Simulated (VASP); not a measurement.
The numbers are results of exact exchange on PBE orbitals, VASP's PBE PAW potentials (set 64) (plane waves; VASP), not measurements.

A VASP calculation is set up with these files.

**POSCAR**
```
C
1
    0.0000000000     1.8298450000     1.8298450000
    1.8298450000     0.0000000000     1.8298450000
    1.8298450000     1.8298450000     0.0000000000
C
2
Direct
  0.0000000000   0.0000000000   0.0000000000
  0.2500000000   0.2500000000   0.2500000000
```

**INCAR**
```
SYSTEM=C
PREC=Normal; ENCUT=500; LREAL=F
LASPH=T; ISYM=3
EDIFF=1E-8; NELM=1; ALGO=Eigenval
ISMEAR=0; SIGMA=0.01
GGA=PE; AGGAC=0.0; ALDAC=0.0
LHFCALC=T; AEXX=1.0; PRECFOCK=Normal
LWAVE=F; LCHARG=F
```

File KPOINTS:
```
Automatic mesh
0
gamma
4 4 4
```

POTCAR, in this order: C_GW_new (PBE.64 set). Program: vasp_std. Read from the step before: WAVECAR.

The run wrote:

OSZICAR:
```
       N       E                     dE             d eps       ncg     rms          rms(c)
EIG:   1    -0.301668462278E+02   -0.30167E+02    0.00000E+00     0   0.000E+00
   1 F= -.30166846E+02 E0= -.30166846E+02  d E =-.446973E-23
```

### OUTCAR
```
------------------------ aborting loop because EDIFF is reached ----------------------------------------
  volume of cell :       12.25
      direct lattice vectors                 reciprocal lattice vectors
     0.000000000  1.829845000  1.829845000    -0.273247188  0.273247188  0.273247188
     1.829845000  0.000000000  1.829845000     0.273247188 -0.273247188  0.273247188
     1.829845000  1.829845000  0.000000000     0.273247188  0.273247188 -0.273247188
 POSITION                                       TOTAL-FORCE (eV/Angst)
 -----------------------------------------------------------------------------------
      0.00000      0.00000      0.00000         0.000000      0.000000      0.000000
      0.91492      0.91492      0.91492        -0.000000     -0.000000     -0.000000
 -----------------------------------------------------------------------------------
    total drift:                               -0.000004     -0.000001     -0.000002
  FREE ENERGIE OF THE ION-ELECTRON SYSTEM (eV)
  ---------------------------------------------------
  free  energy   TOTEN  =       -30.1668462278 eV

  energy  without entropy=      -30.1668462278  energy(sigma->0) =      -30.16684623

  exchange ACFDT corr.  =         0.00000000  see jH, gK, PRB 81, 115126
```
(Selected blocks of OUTCAR.)

The energy is that of exact exchange on fixed PBE orbitals and holds no correlation energy.

The compound is C in the diamond structure. This cell is one point of a volume scan, at 1.08 of the reference volume. The k-mesh is coarse (spacing up to 0.74 per Å, 2π included), so the numbers may not be converged in it.
